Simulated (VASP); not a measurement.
Data:

```xyz
2
Lattice="0.0000 2.2672 2.2332 2.2672 0.0000 2.2332 2.2672 2.2672 0.0000" Properties=species:S:1:pos:R:3 pbc="T T T"
Hf     0.0000     0.0000     0.0000
N      2.2672     2.2672     2.2332
```

The numbers are results of PBE GGA, VASP's PBE PAW potentials (set 64) (plane waves; VASP 6.6.1), not measurements. Settings: 600 eV cut-off, 14×14×14 Γ-centred mesh, first-order Methfessel-Paxton smearing of 0.10 eV, potentials Hf_pv N.

Unless said otherwise, spin-orbit coupling is left out, though it shifts the bands of the heavy elements here.

**Question.** Predict the energy per atom (σ→0), pressure, band gap (on the k-mesh) with the smallest direct gap where there is one.

**Answer.** 
The band gap (on the k-mesh) is none (metal, semimetal or under 0.01 eV) and the energy per atom (σ→0) comes out as -10.873 eV/atom. The pressure comes out as 4.31 GPa.

The compound is HfN in the rock salt structure. This cell was strained or had an atom moved on purpose. The electron count is odd and the run is not spin-polarised, which forces a metal.
